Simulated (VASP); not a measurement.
Data:

```yaml
crystal:
  lattice:
    - [4.41256, 0.00000, 0.00000]
    - [0.00000, 4.41256, 0.00000]
    - [0.00000, 0.00000, 4.40216]
  atoms:
    - { symbol: Zr, position: [0.00000, 0.00000, 0.00000] }
    - { symbol: Zr, position: [0.50000, 0.50000, 0.00000] }
    - { symbol: N, position: [0.50000, 0.50000, 0.50000] }
    - { symbol: N, position: [0.00000, 0.00000, 0.50000] }
    - { symbol: N, position: [0.00000, 0.50000, 0.00000] }
    - { symbol: N, position: [0.50000, 0.00000, 0.00000] }
    - { symbol: Ti, position: [0.50000, 0.00000, 0.50000] }
    - { symbol: Ti, position: [0.00000, 0.50000, 0.50000] }
```

Level of theory: PBEsol GGA, VASP's PBE PAW potentials (set 64) (plane waves; VASP). Settings: 520 eV cut-off, 8×8×8 Γ-centred mesh, tetrahedra with Blöchl corrections, potentials Zr_sv N Ti_sv.

Task: Tabulate the total density of states (states/eV per cell) up to the Fermi level against energy (eV; zero at the valence-band maximum or, without a gap, the Fermi level).

Result: 
```
E (eV) | DOS (states/eV)
    -9.90 |  0.00
    -9.70 |  0.00
    -9.59 |  0.00
    -9.38 |  0.00
    -9.18 |  0.00
    -9.07 |  0.00
    -8.87 |  0.00
    -8.76 |  0.00
    -8.55 |  0.00
    -8.35 |  0.00
    -8.24 |  0.00
    -8.04 |  0.11
    -7.83 | # 0.45
    -7.72 | # 0.55
    -7.52 | ## 0.88
    -7.41 | ### 1.16
    -7.21 | #### 1.77
    -7.00 | ###### 2.69
    -6.89 | ####### 3.16
    -6.69 | ######### 3.70
    -6.48 | ########### 4.53
    -6.38 | ########### 4.73
    -6.17 | ########### 4.79
    -5.96 | ######### 3.85
    -5.86 | ######### 4.03
    -5.65 | ############## 6.05
    -5.55 | ################# 7.38
    -5.34 | ################### 7.90
    -5.13 | ############################## 12.8
    -5.03 | ############################ 12.0
    -4.82 | ######################### 10.6
    -4.61 | ################### 8.00
    -4.51 | ################## 7.49
    -4.30 | ############### 6.47
    -4.09 | ############ 5.27
    -3.99 | ########### 4.79
    -3.78 | ########## 4.10
    -3.68 | ######### 3.91
    -3.47 | ####### 3.12
    -3.26 | ##### 2.01
    -3.16 | #### 1.51
    -2.95 | # 0.41
    -2.75 |  0.20
    -2.64 |  0.21
    -2.43 | # 0.33
    -2.33 | # 0.51
    -2.12 | ## 0.81
    -1.92 | ## 0.81
    -1.81 | ## 0.83
    -1.60 | ## 0.98
    -1.40 | ### 1.22
    -1.29 | ### 1.41
    -1.08 | ##### 1.96
    -0.88 | #### 1.78
    -0.77 | #### 1.84
    -0.57 | ##### 2.34
    -0.46 | ###### 2.56
    -0.26 | ####### 2.87
    -0.05 | ######## 3.32
```
Within 2 eV below the Fermi level the largest weight inside VASP's projection spheres is Ti d, then Zr d.

The structure was generated: Ti2Zr2N4 was put into an ordered model structure (P4/mmm), which need not be its known phase. It was relaxed first.
